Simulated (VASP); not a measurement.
Method: vdW-DF2, VASP's PBE PAW potentials (set 64) (plane waves; VASP 6.6.1). For the first row: Numerical set-up: 520 eV cut-off, 9×9×9 Γ-centred mesh, first-order Methfessel-Paxton smearing of 0.10 eV, potentials Si Ni.

```csv
system,energy (eV/atom)
Ni3Si (L1_2),-2.7627
Si (diamond),-3.7552
Ni (fcc),-2.1151
```

The references are the elements' solids at the same level; no temperature or zero-point terms are added.

### Question
What is the formation energy per atom of Ni3Si?

### Answer
The references average (1×(-3.7552) + 3×(-2.1151))/4 = -2.5251 eV, so the formation energy is -2.7627 − (-2.5251) = -0.238 eV/atom.
